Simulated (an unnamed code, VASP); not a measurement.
# AlOs (Al-Os-Os-Al stack, (111) layers): VASP beside the unnamed code, part 2 of 2

One calculation is typed for both programs; each brings its own data sets. How far apart do they land? The cell is taken from a series of runs on this material, whose earlier steps may have relaxed, scaled, displaced or heated it; both programs get it as it stands.

VASP 6.6.1 and the unnamed code.

So far: Starting point; VASP: zone-centre phonons, PBEsol.

### Step 3. The unnamed code: zone-centre phonons, PBEsol

Level of this step: the unnamed code beside VASP: Kohn-Sham DFT, plane waves, PBEsol (unnamed code).

The unnamed code runs on its PAW soft_1 files.

The same cell, functional, mesh and smearing now go to the unnamed code, which takes its cutoff from its data sets.

Contents of input.yaml:

```yaml
crystal:
  lattice:
    - [2.7337077863, 0.0, 0.0]
    - [-1.3668538932, 2.3674603895, 0.0]
    - [0.0, 0.0, 37.0736010072]
  atoms:
    - { symbol: Al, position: [0.0, 0.0, 0.1507457479] }
    - { symbol: Os, position: [0.3333333333, 0.6666666667, 0.209369824] }
    - { symbol: Os, position: [0.6666666667, 0.3333333333, 0.2663541284] }
    - { symbol: Al, position: [0.0, 0.0, 0.3249782045] }
  periodic: [true, true, false]
kpoints:
  mp_grid: { grid: [6, 6, 1] }
hamiltonian:
  xc: pbesol
  pseudopotentials: { kind: paw, paw: { folder: soft_1 }, xc_functional: pbe }
scf:
  occupations: { method: methfessel_paxton, width: 0.2 }
output:
  eigenvalues: true
phonons:
  method: dfpt
  qmesh: [2, 2, 1]
  temperatures: { t_max: 1000, t_step: 50 }
  qpath:
    path:
      - [0.0, 0.0, 0.0]
      - [0.5, 0.0, 0.0]
      - [0.33333333, 0.33333333, 0.0]
      - [0.0, 0.0, 0.0]
    npoints: 10
```

Run with:

```bash
dft run input.yaml --threads 4 --pin off --max-ram 12288MiB --backend cpu --events-out ev --progress --plain --runs-dir out
```

Numbers of over 12 decimals in the logs are rounded to 6 here.

The log of the run:

```text
Warning: crystal.symmetry: narrowed to the stabiliser of the run's FFT grids — unitary ops 12 → 6. A phonons.method: dfpt run fills in the rows of the dynamical matrix that it does not solve by its symmetry operations, which is exact only for operations that map its FFT grids onto themselves: filled in by any other, the frequencies could depend on the order in which like atoms are typed, or, by more than the grids' own error, on where the crystal sits among the grids' points. Excluded: 6 operations. The run can therefore solve more perturbations, solve them on more k-points, or both, and cost more. [rest of the remark cut]
Engine: dft, aarch64-unknown-linux-gnu
Pseudopotentials: kind: paw
Pseudopotential: Al, paw, valence charge 3, recommended cutoff 420 eV (normal), soft_1/Al.paw
Pseudopotential: Os, paw, valence charge 16, recommended cutoff 420 eV (normal), soft_1/Os.paw
Functional definition: PBEsol
  exchange = pbesol_x
  correlation = pbesol_c
Crystal: 4 atoms, lattice volume = 239.938 Å³
Basis set: ecut = 420 eV, 4713 PW (Γ), exchange–correlation on 40×40×500 points (8 copies of the dense FFT grid, shifted against one another)
Bands: 23, of which v1, the nominal top of the filled ones, is band 19 counted from 1 (18 counted from 0)
Symmetry: 12 space group operations
k-points: 7 of 36 (irreducible under 6 space group operations, time reversal used)
Non-local potential: Al, projectors of the file, l = 0: 2, l = 1: 2, l = 2: 1
Non-local potential: Os, projectors of the file, l = 0: 3, l = 1: 2, l = 2: 2, l = 3: 1
PAW form: soft (Blöchl's): semilocal exchange-correlation on the pseudo side does not see the compensation charge
PAW frozen core: Al, regenerated for the run's functional, and the local potential with it (the file was generated under x = pbe(κ = 0.804, μ = 0.219515), c = pbe(β = 0.066725))
PAW frozen core: Os, regenerated for the run's functional, and the local potential with it (the file was generated under x = pbe(κ = 0.804, μ = 0.219515), c = pbe(β = 0.066725))
PAW one-centre angular grid: Al, 110 points (default); XC on 64 Gauss nodes
PAW one-centre angular grid: Os, 590 points (default); XC on 64 Gauss nodes
Initial density: superposition of atomic densities (neutral atoms: chi_scale 0, normalization atom)
Initial wavefunctions: pseudopotential atomic-orbital guess
Functional: x = pbesol(κ = 0.804, μ = 0.123457), c = pbesol(β = 0.046)
SCF iter   1: F=—  HF=-23553.904931 eV  |F-HF|=—  |Δ(HF+E_count)|=         —  Δρ=2.19e-2  dr2=1.09e1  ethr=3.10e-3  ⟨swp⟩=16.6  Hψ=3207  notcnv=0
automatic band count: the SCF goes on with 27 bands, as 23 were too few: they end inside the smearing window of the response
preconditioner: auto → LDOS  [insulator: Δε(μ)=0.450 eV  Ē_g=8.025 eV  σ=0.200 eV  W_gap=1.00  n_scr=22 (ndim 8)  ℏωp=11.2 eV  f_vac=0.696  D(μ)=0.58/eV (n_scr^D=6)  ε∞_Penn≈3.0  β→1.0]
SCF iter   2: F=—  HF=-23553.847582 eV  |F-HF|=—  |Δ(HF+E_count)|=   5.73e-2  S|Δr|=    0.00e0  Δρ=2.46e-2  dr2=2.47e1  ethr=3.10e-3  ⟨swp⟩=4.7  Hψ=567  notcnv=0  defer=11  recentre
SCF iter   3: F=—  HF=-23552.755372 eV  |F-HF|=—  |Δ(HF+E_count)|=    1.09e0  S|Δr|=    0.00e0  Δρ=9.69e-3  dr2=2.90e0  ethr=3.10e-3  ⟨swp⟩=4.6  Hψ=542  notcnv=0  defer=16
SCF iter   4: F=—  HF=-23552.593583 eV  |F-HF|=—  |Δ(HF+E_count)|=   1.62e-1  S|Δr|=    0.00e0  Δρ=1.65e-3  dr2=3.54e-2  ethr=3.10e-3  ⟨swp⟩=2.0  Hψ=252  notcnv=0  defer=15
SCF iter   5: F=—  HF=-23552.595728 eV  |F-HF|=—  |Δ(HF+E_count)|=   2.15e-3  S|Δr|=    0.00e0  Δρ=9.65e-4  dr2=2.41e-2  ethr=9.31e-5  ⟨swp⟩=3.4  Hψ=399  notcnv=0  defer=15
SCF iter   6: F=—  HF=-23552.594217 eV  |F-HF|=—  |Δ(HF+E_count)|=   1.51e-3  S|Δr|=    0.00e0  Δρ=3.57e-4  dr2=3.08e-3  ethr=6.34e-5  ⟨swp⟩=1.7  Hψ=222  notcnv=0  defer=15
SCF iter   7: F=—  HF=-23552.594506 eV  |F-HF|=—  |Δ(HF+E_count)|=   2.89e-4  S|Δr|=    0.00e0  Δρ=2.54e-4  dr2=7.67e-4  ethr=8.10e-6  ⟨swp⟩=2.7  Hψ=304  notcnv=0  defer=15
SCF iter   8: F=—  HF=-23552.594398 eV  |F-HF|=—  |Δ(HF+E_count)|=   1.08e-4  S|Δr|=    0.00e0  Δρ=1.04e-4  dr2=6.92e-5  ethr=2.02e-6  ⟨swp⟩=3.0  Hψ=316  notcnv=0  defer=15
SCF iter   9: F=—  HF=-23552.594390 eV  |F-HF|=—  |Δ(HF+E_count)|=   7.41e-6  S|Δr|=    0.00e0  Δρ=5.23e-5  dr2=2.19e-5  ethr=1.82e-7  ⟨swp⟩=3.3  Hψ=307  notcnv=0  defer=15
SCF iter  10: F=—  HF=-23552.594385 eV  |F-HF|=—  |Δ(HF+E_count)|=   5.48e-6  S|Δr|=    0.00e0  Δρ=1.90e-5  dr2=5.11e-6  ethr=5.77e-8  ⟨swp⟩=3.6  Hψ=344  notcnv=0  defer=15
SCF iter  11: F=—  HF=-23552.594385 eV  |F-HF|=—  |Δ(HF+E_count)|=   1.43e-7  S|Δr|=    0.00e0  Δρ=6.29e-6  dr2=4.77e-7  ethr=1.34e-8  ⟨swp⟩=2.0  Hψ=251  notcnv=0  defer=15
SCF iter  12: F=—  HF=-23552.594342 eV  |F-HF|=—  |Δ(HF+E_count)|=   4.26e-5  S|Δr|=    0.00e0  Δρ=3.94e-6  dr2=1.93e-7  ethr=1.26e-9  ⟨swp⟩=3.4  Hψ=415  notcnv=0  defer=15
SCF iter  13: F=—  HF=-23552.594342 eV  |F-HF|=—  |Δ(HF+E_count)|=   3.40e-8  S|Δr|=    0.00e0  Δρ=1.12e-6  dr2=4.25e-9  ethr=5.09e-10  ⟨swp⟩=2.9  Hψ=340  notcnv=0  defer=15
SCF iter  14: F=—  HF=-23552.594342 eV  |F-HF|=—  |Δ(HF+E_count)|=   7.31e-9  S|Δr|=    0.00e0  Δρ=4.10e-7  dr2=9.93e-10  ethr=1.12e-11  ⟨swp⟩=4.0  Hψ=433  notcnv=0  defer=15
SCF iter  15: F=—  HF=-23552.594342 eV  |F-HF|=—  |Δ(HF+E_count)|=   2.13e-9  S|Δr|=    0.00e0  Δρ=1.96e-7  dr2=2.76e-10  ethr=2.61e-12  ⟨swp⟩=2.7  Hψ=298  notcnv=0  defer=15
SCF iter  16: F=-23552.594342 eV  HF=-23552.594342 eV  |F-HF|=6.91e-11  |Δ(HF+E_count)|=  6.29e-10  S|Δr|=    0.00e0  Δρ=3.20e-8  dr2=8.31e-12  ethr=1.00e-12  ⟨swp⟩=24.3  Hψ=2003  notcnv=0
SCF 1 converged in 16 iterations: F = -23552.594342 eV  dr2 = 8.31e-12
  greatest PAW one-centre occupation: 1.000 electrons in one spin orbital (limit 2), on the Os atom at site 2 (counted from 0), in its partial waves of l = 0
phonons: the bands overlap, so this run is a metal and interpolates without the dipole-dipole term. If the crystal is really an insulator or semiconductor, its LO-TO splitting is missing
NSCF: frozen V_eff on 7 k-points
WARN: eigensolver did not converge in 4 slots of this pass, the one above among them; of largest residual over every band (k=2): 1 band(s) unlocked (lowest unlocked band 26, counted from 0; max residual 1.67e-4 eV among the unlocked bands, 1.67e-4 eV over every band); of lowest unlocked band (k=1): band 26
NSCF: frozen V_eff on 13 k-points
DFPT response loops at q = (0, 0, 0) (fractional): preconditioner auto → none (partly filled bands, converged f_vac=0.704); β = 0.50; Broyden in place of MSR1
NSCF: frozen V_eff on 26 k-points
DFPT response loops at q = (0, -0.5, 0) (fractional): mixed as the last ones told, above
SCF converged after 16 iterations
Stability not checked: this state was not tested for a lower state beside it, because cold or Methfessel-Paxton smearing, or corrected tetrahedra, fill the levels in a way that the test cannot read (fill_not_monotonic; see scf.lower_state_search)
Free energy (F): -23552.594342 eV
Harris-Foulkes:  -23552.594342 eV  (|F-HF|=6.91e-11)
Internal energy: -23552.582720 eV  (E = F + TS)
E sigma→0 (E₀):  -23552.591437 eV
Entropy (-TS):   -0.011622 eV (-2.906 meV/atom)
Fermi energy:    -4.368145 eV
--- Per-component energies (eV) ---
  E_band       = -1148.934402
  E_kinetic    = 1031.990912
  E_local      = -151116.778039  (includes V_loc(G=0)·N_el)
  E_nonlocal   = 420.404432
  E_hartree    = 74788.959945
  E_xc         = -539.705692
  E_vxc        = -550.258905  (∫ρ·V_xc dr)
  E_paw        = -18744.059903  (= ΣΔE_a)
  E_vpaw       = -512.214209  (= ΣTr[D̂ρ^β])
  E_aug_tail   = 0.000874  (compensation charges beyond the density's cutoff)
  E_ewald      = 70606.070478
  E_core_change = 0.534273  (= ΣΔE_core)
  E_smearing   = -0.011622  (= −TS)
  E_closure    = 0.000000  (closes the sum)
  Σ components = -23552.594342   (vs F -23552.594342, Δ=0.00e0)
--- Band table (eV; the first three rows and the last of 7) ---
  k-point 0: bands = [... 15 lower, -7.2906, -7.0821, -7.0821, -6.1064, -4.5849, -4.5849, -3.1119, -3.1119, ... 4 higher]
  k-point 1: bands = [... 15 lower, -6.9156, -6.5618, -6.5391, -6.3363, -4.9347, -4.8201, -3.0511, -2.2263, ... 4 higher]
  k-point 2: bands = [... 15 lower, -6.7345, -6.5448, -5.0337, -4.2608, -4.2563, -3.3753, -2.9182, -1.8431, ... 4 higher]
  k-point 6: bands = [... 15 lower, -6.4100, -6.4100, -4.9626, -4.2181, -4.2181, -2.6807, -2.5182, -2.5182, ... 4 higher]
  ° read free of the cell's end (the report's vacuum.weakly_bound_levels)
--- Phonons (Γ-DFPT): 8 representative perturbations + reference (Σ response iterations 40) ---
  ASR residual: 3.534e-5 → 0.000e0 eV/Å²; symmetrization residual: 4.155e-6 eV/Å²
  The last average, over the group as it would stand without the narrowing to the FFT grids, took up to 2.265e-6 eV/Å² of the zone centre's force constants
  ASR residual per site (eV/Å²): 7.24e-6 3.53e-5 3.45e-5 1.27e-6
  Γ frequencies (cm⁻¹): 0.00 0.00 0.00 87.58 87.58 104.75 104.75 117.45 117.45 174.81 210.89 227.54
--- Phonons (arbitrary-q DFPT): 2 irreducible q on the 2×2×1 mesh ---
  q = [0.0000, 0.0000, 0.0000] (star 1, of the zone-centre solve; hermiticity 5.99e-7, symmetrization 1.99e-11, taken by the last average 1.63e-7): -0.00 0.00 0.00 87.58 87.58 104.75 104.75 117.45 117.45 174.81 210.89 227.54
  q = [0.0000, -0.5000, 0.0000] (star 3, 12 solved perturbations on 13 of 36 k-point pairs; hermiticity 6.06e-6, symmetrization 2.29e-6, taken by the last average 3.11e-7): -58.65 -53.71 53.45 85.34 104.14 117.39 182.41 197.40 219.09 219.47 283.54 296.84
  sum rule: each row above includes the acoustic sum rule's correction from the zone centre's row sums; it moved no ω² by more than (0.27 cm⁻¹)²
  mesh force constants: q→R imaginary residual 1.91e-17; ASR residual 3.534e-5 → 0.000e0 eV/Å²; symmetrization residual 5.329e-15 eV/Å²
  interpolated dispersion: 31 rows × 12 modes
  density of states and harmonic sums: on the 26×26×1 q-mesh, interpolated from the force constants of a 2×2×1 supercell (no non-analytic term)
  largest difference from the sums on the solved wave vectors: F 1.83e-1 eV, S 2.51e-4 and C_V 6.81e-5 eV/K
  zero-point energy: 0.103964 eV/cell   skipped modes (ω ≤ 0): 103, of them read as no rigid motion or as one in doubt: 100 (1.456e0 modes/cell left out, lowest -59.66 cm⁻¹)   left out of the sums: 1.22e-1 of the cell's modes: C_V's classical limit lies that fraction below 3 k_B per atom; for a crystal, a wire or a layer, F and S can be off by more, and a phonons.interpolated_qmesh denser along its periods is the remedy for the sampling
```

The job ended after 83 s (4 threads of Arm Neoverse V1, shared host; peak memory 0.86 GiB).

The column dr2 measures how far the density is from self-consistency, as an energy; F and HF (Harris–Foulkes) agree once it is small.

### Step 4. Comparison

Known differences besides the potentials themselves: the unnamed code cuts the interaction across the vacuum, VASP repeats the sheet without a dipole correction; VASP's run holds the zone centre alone; the data sets hold 38 valence electrons in the unnamed code (on its PAW soft_1 files) and 22 in VASP; the cutoff is 420 eV in the unnamed code and 600 eV in VASP; the unnamed code makes its cores anew for this functional, VASP keeps those of its PBE data sets. Total energies have different zeros and are not compared.

The two programs side by side:

| quantity | unnamed code | VASP | difference |
| --- | --- | --- | --- |
| optical mode 1 to 2 (cm⁻¹) | 87.6 | 88.0 | -0.50 % |
| optical mode 3 to 4 (cm⁻¹) | 104.8 | 105.2 | -0.40 % |
| optical mode 5 to 6 (cm⁻¹) | 117.5 | 117.8 | -0.32 % |
| optical mode 7 (cm⁻¹) | 174.8 | 175.4 | -0.34 % |
| optical mode 8 (cm⁻¹) | 210.9 | 213.5 | -1.24 % |
| optical mode 9 (cm⁻¹) | 227.5 | 230.2 | -1.14 % |

Modes are paired by rising frequency, not by their patterns, so a pair may set unlike modes beside each other; they are those without the splitting of longitudinal modes. Where the cell holds vacuum, a pressure given here is an average over it and none of the material.

### Step 5. What came out

```
r.m.s. difference of the optical zone-centre modes, each program's sorted by frequency (zone-centre phonons, PBEsol) : 1.3 cm⁻¹
difference in optical mode 8 (zone-centre phonons, PBEsol)                                                           : -1.2 %
```

**Reading.** The r.m.s. difference of the optical zone-centre modes, each program's sorted by frequency is 1.3 cm⁻¹ (zone-centre phonons, PBEsol). The data sets hold unlike numbers of valence electrons (38 in the unnamed code and 22 in VASP), so part of the differences may come from the potentials. Among the rows given in per cent, the largest difference of the zone-centre phonons, PBEsol pair is in optical mode 8, -1.2 %. How closely two codes agree says nothing of how well the functional describes the real material.

[Lines on the potential files, build, host, timing and source positions are cut from VASP's logs without a mark.]

[Logs are printed without paths, hosts, clocks, repeated set-up lines and the standing remarks that a program may print on its own settings, such as how far it seeks lower states.]

[Hosts, paths, dates, database ids (printed as entryN), source tags and the programs' standing remarks are cut or masked in the printed files.]

[VASP runs that did not converge can be left out without a line of their own.]
